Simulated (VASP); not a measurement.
# YTe (Pm-3m) in VASP: notebook

The runs below take YTe through single point, with PBEsol.

All numbers are computed with VASP 6.6.1; they aren't measurements. Logs are shortened: lines on timing, memory, paths and dates and some standing lists are left out, and cuts for length are marked.

### 1 Starting point

Symmetry: Pm-3m, No. 221, cubic system. Conventional cell: a = 3.726 Å, b = 3.726 Å, c = 3.726 Å, α = 90.00°, β = 90.00°, γ = 90.00°. Around Y (site symmetry m-3m) lie 8 Te at 3.23 Å. Around Te (site symmetry m-3m) lie 8 Y at 3.23 Å.

The cell comes from a database or a generator and needn't be the stable form of this composition.

### 2 Single point, PBEsol

INCAR

```
SYSTEM = YTe
ALGO = Normal
EDIFF = 1E-6
ENCUT = 520
GGA = PS
ISIF = 2
ISMEAR = 0
LASPH = .True.
LCHARG = .True.
LELF = .True.
LREAL = .False.
LVHAR = .True.
LWAVE = .False.
NBANDS = 16
NELM = 80
PREC = Accurate
SIGMA = 0.05
```

KPOINTS

```
k-points
0
Gamma
  8 8 8
  0 0 0
```

POSCAR

```
YTe
1.0
    3.7264298590      0.0000000000      0.0000000000
    0.0000000000      3.7264298590      0.0000000000
    0.0000000000      0.0000000000      3.7264298590
Y Te
1 1
Direct
    0.0000000000      0.0000000000      0.0000000000
    0.5000000000      0.5000000000      0.5000000000
```

Potentials or basis: VASP PAW PBE potentials, release 64 (Y_sv, Te).

Run with:

```sh
> cat potpaw_PBE.64/Y_sv/POTCAR potpaw_PBE.64/Te/POTCAR > POTCAR
> mpirun -np 1 vasp_std > vasp.out
```

OUTCAR:

```text
SYSTEM = YTe
   EDIFF = 1E-6
   ENCUT = 520
   GGA = PS
   ISIF = 2
   ISMEAR = 0
   LASPH = .True.
   LREAL = .False.
   NELM = 80
   PREC = Accurate

 ion  position               nearest neighbor table
   1  0.000  0.000  0.000-   2 3.23   2 3.23   2 3.23   2 3.23   2 3.23   2 3.23   2 3.23   2 3.23

   2  0.500  0.500  0.500-   1 3.23   1 3.23   1 3.23   1 3.23   1 3.23   1 3.23   1 3.23   1 3.23

  LATTYP: Found a simple cubic cell.
 ALAT       =     3.7264298590

  Lattice vectors:

 A1 = (   3.7264298590,   0.0000000000,   0.0000000000)
 A2 = (   0.0000000000,   3.7264298590,   0.0000000000)
 A3 = (   0.0000000000,   0.0000000000,   3.7264298590)

Analysis of symmetry for initial positions (statically):
=====================================================================
 Subroutine PRICEL returns:
 Original cell was already a primitive cell.

 Routine SETGRP: Setting up the symmetry group for a
 simple cubic supercell.

 Subroutine GETGRP returns: Found 48 space group operations
 (whereof 48 operations were pure point group operations)
 out of a pool of 48 trial point group operations.

The static configuration has the point symmetry O_h .

Analysis of symmetry for dynamics (positions and initial velocities):
=====================================================================
 Subroutine PRICEL returns:
 Original cell was already a primitive cell.

 Routine SETGRP: Setting up the symmetry group for a
 simple cubic supercell.

 Subroutine GETGRP returns: Found 48 space group operations
 (whereof 48 operations were pure point group operations)
 out of a pool of 48 trial point group operations.

The dynamic configuration has the point symmetry O_h .

 Subroutine INISYM returns: Found 48 space group operations
 (whereof 48 operations are pure point group operations),
 and found     1 'primitive' translations

----------------------------------------------------------------------------------------

                                     Primitive cell

  volume of cell :      51.7462

  direct lattice vectors                    reciprocal lattice vectors
     3.726429859  0.000000000  0.000000000     0.268353367  0.000000000  0.000000000
     0.000000000  3.726429859  0.000000000     0.000000000  0.268353367  0.000000000
     0.000000000  0.000000000  3.726429859     0.000000000  0.000000000  0.268353367

  length of vectors
     3.726429859  3.726429859  3.726429859     0.268353367  0.268353367  0.268353367

  position of ions in fractional coordinates (direct lattice)
[... 75 lines left out ...]
   LSORBIT =      F    spin-orbit coupling
   LASPH  =      T    aspherical Exc in radial PAW
   ENCUT  =  520.0 eV  38.22 Ry    6.18 a.u.   6.93  6.93  6.93*2*pi/ulx,y,z
   NELM   =     80;   NELMIN=  2; NELMDL= -5     # of ELM steps
   EDIFF  = 0.1E-05   stopping-criterion for ELM
   LREAL  =      F    real-space projection
   EDIFFG = 0.1E-04   stopping-criterion for IOM
   NSW    =      0    number of steps for IOM
   IBRION =     -1    ionic relax: 0-MD 1-quasi-New 2-CG
   NFREE  =      0    steps in history (QN), initial steepest desc. (CG)
   ISIF   =      2    stress and relaxation
   ISYM   =      2    0-nonsym 1-usesym 2-fastsym
   POTIM  = 0.5000    time-step for ionic-motion
   TEBEG  =    0.0;   TEEND  =   0.0 temperature during run
   PSTRESS=    0.0 pullay stress
   NELECT =      17.0000    total number of electrons
   NUPDOWN=      -1.0000    fix difference up-down
   EMIN   =  10.00;   EMAX   =-10.00  energy-range for DOS
   EFERMI =   0.00;   METHOD = LEGACY
   ISMEAR =     0;   SIGMA  =   0.05  broadening in eV -4-tet -1-fermi 0-gaus
   EFERMI_NEDOS =   21; number of points for ismear=-14 and -15
   IALGO  =     38    algorithm
   IMIX   =      4    mixing-type and parameters
     AMIX     =   0.40;   BMIX     =  1.00
     AMIX_MAG =   1.60;   BMIX_MAG =  1.00
  volume/ion in A,a.u.               =      25.87       174.60
  Fermi-wavevector in a.u.,A,eV,Ry     =   1.129618  2.134668 17.361528  1.276036
  Thomas-Fermi vector in A             =   2.266312
   LORBIT       =      0    0 simple, 1 ext, 2 COOP (PROOUT), +10 PAW based schemes
   GGA     = PS    functional components
   LHFCALC =     F    Hartree Fock is set to
   AEXX    =    0.0000 exact exchange contribution
   IVDW    =     0    specifies the selected vdW correction
   LEPSILON=     F    determine dielectric tensor
   LRPA    =     F    only Hartree local field effects (RPA)
 non-spin polarized calculation
 Gauss-broadening in eV      SIGMA  =   0.05
  energy-cutoff  :      520.00
  volume of cell :       51.75
 maximum number of plane-waves:      1408
 NGX is ok and might be reduce to    28
   NGX = 13   NGY = 13   NGZ = 13

 number of electron      17.0000003 magnetization

 Free energy of the ion-electron system (eV)
  ---------------------------------------------------
  ext. energy  EPLUGINS =         0.00000000
  ---------------------------------------------------
  free energy    TOTEN  =       -12.86581968 eV

  energy without entropy =      -12.86152649  energy(sigma->0) =      -12.86367308

 E-fermi :   7.1849     XC(G=0): -10.5216

 val. band max:        7.1763634027   @ k =   0.3750   0.1250   0.1250
 cond. band min:       7.1977889159   @ k =   0.2500   0.2500   0.0000
 fundamental gap:      0.0214255132
 Fermi energy:         7.1848968322

 k-point     1 :       0.0000    0.0000    0.0000
  band No.  band energies     occupation
      1     -35.7983      2.00000
      2     -15.7488      2.00000
      3     -15.7488      2.00000
      4     -15.7488      2.00000
      5      -5.7954      2.00000
      6       5.8139      2.00000
[... 433 lines left out ...]
      3     -15.9181      2.00000
      4     -15.7369      2.00000
      5      -4.2364      2.00000
      6       2.2385      2.00000
[... 8 lines left out ...]
     15      14.1941      0.00000
     16      15.3311      0.00000

 [... further k-points ...]
[... 5 lines left out ...]
  --------------------------------------------------------------------------------------
  -------------------------------------------------------------------------------------
  Total        0.0203580      0.0203580      0.0203580     -0.0000000     -0.0000000      0.0000000
  in kB        0.6303274      0.6303274      0.6303274     -0.0000000     -0.0000000      0.0000000
  external PRESSURE =       0.6303274 kB  Pullay stress =       0.0000000 kB

 VOLUME and BASIS-vectors are now :
 -----------------------------------------------------------------------------
  energy-cutoff  :      520.00
  volume of cell :       51.75
      direct lattice vectors                 reciprocal lattice vectors
     3.726429859  0.000000000  0.000000000     0.268353367  0.000000000  0.000000000
     0.000000000  3.726429859  0.000000000     0.000000000  0.268353367  0.000000000
     0.000000000  0.000000000  3.726429859     0.000000000  0.000000000  0.268353367

 POSITION                                       TOTAL-FORCE (eV/Angst)
 -----------------------------------------------------------------------------------
      0.00000      0.00000      0.00000         0.000000      0.000000      0.000000
      1.86321      1.86321      1.86321         0.000000      0.000000      0.000000
 -----------------------------------------------------------------------------------
    total drift:                               -0.000000      0.000000     -0.000000

  FREE ENERGIE OF THE ION-ELECTRON SYSTEM (eV)
  ---------------------------------------------------
  free  energy   TOTEN  =       -12.8658196771 eV

  energy  without entropy=      -12.8615264860  energy(sigma->0) =      -12.86367308
```

stdout:

```text
POSCAR found type information on POSCAR Y Te
 POSCAR found :  2 types and       2 ions
 scaLAPACK will be used
 -----------------------------------------------------------------------------
|                                                                             |
|                                                                             |
|     You enforced a specific xc type in the INCAR file but a different       |
|     I HOPE YOU KNOW WHAT YOU ARE DOING!                                     |
|                                                                             |
 -----------------------------------------------------------------------------

 LDA part: xc-table for (Slater+PW92), standard interpolation
 POSCAR, INCAR and KPOINTS ok, starting setup
 FFT: planning ... GRIDC
 FFT: planning ... GRID_SOFT
 FFT: planning ... GRID
 WAVECAR not read
 entering main loop
```

Run time: 51 s. Hardware: 1 thread of AMD EPYC 7R43 (Zen 3), shared host; peak memory 0.14 GiB.

Results:

* Free energy: -12.8658 eV
* Pressure: 0.1 GPa
* Band gap on the k mesh: none (metal or under the smearing width)

Levels at points of the mesh, in eV from the Fermi level:
```
           k point  band 6  band 7  band 8  band 9  band 10  band 11  band 12  band 13
(0.00, 0.00, 0.00)   -1.37   -1.37   -1.37   -1.14    -1.14     2.03     3.01     3.01
(0.50, 0.00, 0.00)   -6.38   -2.05   -2.05   -0.23     3.29     3.98     4.17     4.28
(0.50, 0.50, 0.00)   -4.55   -4.55   -1.33   -0.24     1.34     1.34     1.92     4.59
(0.50, 0.50, 0.50)   -5.17   -5.17   -5.17    2.41     2.41     2.41     4.73     4.73
```

Caveat: the PAW data sets were made with another functional, which shifts forces and pressure a little. Spin-orbit coupling is left out, which matters for the levels of Te.

### 3 Single point, PBEsol

This run uses another cell than the first one, of 24.41 Å³/atom, 0.943 times its volume.

INCAR

```
SYSTEM = YTe
PREC = Accurate
ENCUT = 520
EDIFF = 1E-6
ISMEAR = 0
SIGMA = 0.05
LREAL = .FALSE.
LASPH = .TRUE.
NELM = 80
ALGO = Normal
ISIF = 2
LWAVE = .FALSE.
LCHARG = .FALSE.
GGA = PS
NBANDS = 16
```

KPOINTS

```
Automatic mesh
0
G
  8 8 8
  0 0 0
```

POSCAR

```
YTe
1.0
    3.6548235031      0.0000000000      0.0000000000
    0.0000000000      3.6548235031      0.0000000000
    0.0000000000      0.0000000000      3.6548235031
Y Te
1 1
Direct
    0.0000000000      0.0000000000      0.0000000000
    0.5000000000      0.5000000000      0.5000000000
```

Potentials or basis: VASP PAW PBE potentials, release 64 (Y_sv, Te).

Run with:

```sh
> cat potpaw_PBE.64/Y_sv/POTCAR potpaw_PBE.64/Te/POTCAR > POTCAR
> mpirun -np 1 vasp_std > vasp.out
```

It took 44 s on 1 thread of AMD EPYC 7R43 (Zen 3), shared host; peak memory 0.15 GiB.

It converged, with:

```
Free energy            : -12.8239 eV
Pressure               : 4.8 GPa
Band gap on the k mesh : none (metal or under the smearing width)
```

Levels at points of the mesh, in eV from the Fermi level:
| k point | band 5 | band 6 | band 7 | band 8 | band 9 | band 10 | band 11 | band 12 | band 13 | band 14 |
| --- | --- | --- | --- | --- | --- | --- | --- | --- | --- | --- |
| (0.00, 0.00, 0.00) | -13.22 | -1.27 | -1.27 | -1.27 | -1.24 | -1.24 | 2.62 | 3.22 | 3.22 | 3.22 |
| (0.50, 0.00, 0.00) | -11.84 | -6.60 | -2.07 | -2.07 | -0.28 | 3.52 | 4.17 | 4.31 | 4.73 | 5.54 |
| (0.50, 0.50, 0.00) | -11.57 | -4.64 | -4.64 | -1.35 | -0.08 | 1.41 | 1.41 | 2.18 | 4.95 | 5.62 |
| (0.50, 0.50, 0.50) | -10.44 | -5.40 | -5.40 | -5.40 | 2.63 | 2.63 | 2.63 | 5.11 | 5.11 | 6.39 |

Caveat: the PAW data sets were made with another functional, which shifts forces and pressure a little. Spin-orbit coupling is left out, which matters for the levels of Te.

### 4 Single point, PBEsol (strain e2 = +0.03, atoms carried along)

INCAR

```
PREC     = Accurate       # precision mode
ENCUT    = 520            # plane-wave cutoff, eV
EDIFF    = 1E-7           # SCF threshold, eV
ISMEAR   = 0              # smearing method
SIGMA    = 0.05           # smearing width, eV
LREAL    = F              # projectors in reciprocal space
LASPH    = T              # aspherical terms in the spheres
NELM     = 100            # most SCF steps
ALGO     = Normal         # electronic algorithm
ISIF     = 2              # what is computed and relaxed
LWAVE    = F              # write WAVECAR
LCHARG   = T              # write CHGCAR
GGA      = PS             # functional
LELF     = T              # ELF
LVHAR    = T            
NBANDS   = 16             # bands
```

KPOINTS

```
regular mesh
0
Gamma
  8 8 8
```

POSCAR

```
YTe
1.0
    3.7264298590      0.0000000000      0.0000000000
    0.0000000000      3.8382227548      0.0000000000
    0.0000000000      0.0000000000      3.7264298590
Y Te
1 1
Direct
    0.0000000000      0.0000000000      0.0000000000
    0.5000000000      0.5000000000      0.5000000000
```

Run with:

```sh
> cat potpaw_PBE.64/Y_sv/POTCAR potpaw_PBE.64/Te/POTCAR > POTCAR
> mpirun -np 1 vasp_std > vasp.out
```

Run time: 92 s. Hardware: 1 thread of AMD EPYC 7R43 (Zen 3), shared host; peak memory 0.18 GiB.

It converged, with:

- Free energy: -12.8463 eV
- Pressure: -1.9 GPa
- Band gap on the k mesh: none (metal or under the smearing width)

Stress tensor (GPa, compression positive):
```
-0.85  0.00  0.00
 0.00 -3.97  0.00
 0.00  0.00 -0.85
```

Levels at points of the mesh, in eV from the Fermi level:
```tsv
k point	band 6	band 7	band 8	band 9	band 10	band 11	band 12	band 13
(0.00, 0.00, 0.00)	-1.68	-1.28	-1.28	-1.13	-1.05	1.76	2.84	2.84
(0.50, 0.00, 0.00)	-6.27	-2.30	-1.86	-0.19	3.13	3.89	3.95	4.33
(0.00, 0.50, 0.00)	-6.26	-1.96	-1.96	-0.26	3.28	3.54	4.10	4.20
(0.50, 0.50, 0.00)	-4.60	-4.42	-1.34	-0.21	1.37	1.44	1.90	4.26
(0.50, 0.00, 0.50)	-4.48	-4.48	-1.27	-0.51	1.13	1.13	1.58	4.55
(0.50, 0.50, 0.50)	-5.08	-5.08	-4.99	2.23	2.36	2.36	4.40	4.66
```

Caveat: the PAW data sets were made with another functional, which shifts forces and pressure a little. The run has no spin-orbit coupling, so splittings on Te are missing.

### 5 Summary

| cell | gap on the mesh (eV) | pressure (GPa) |
| --- | --- | --- |
| Pm-3m, 25.87 Å³/atom | none | 0.1 |
| Pm-3m, 24.41 Å³/atom | none | 4.8 |
| strain e2 = +0.03, atoms carried along | none | -1.9 |

Alike in all rows: task single point; level PBEsol; potentials or basis VASP PAW PBE potentials, release 64 (Y_sv, Te); no spin polarisation; k mesh 8 × 8 × 8; cutoff (eV) 520; smearing gaussian 0.05 eV.

Caveats: the PAW data sets were made with another functional, which shifts forces and pressure a little.

Absolute energies hang on the potentials; compare differences alone.
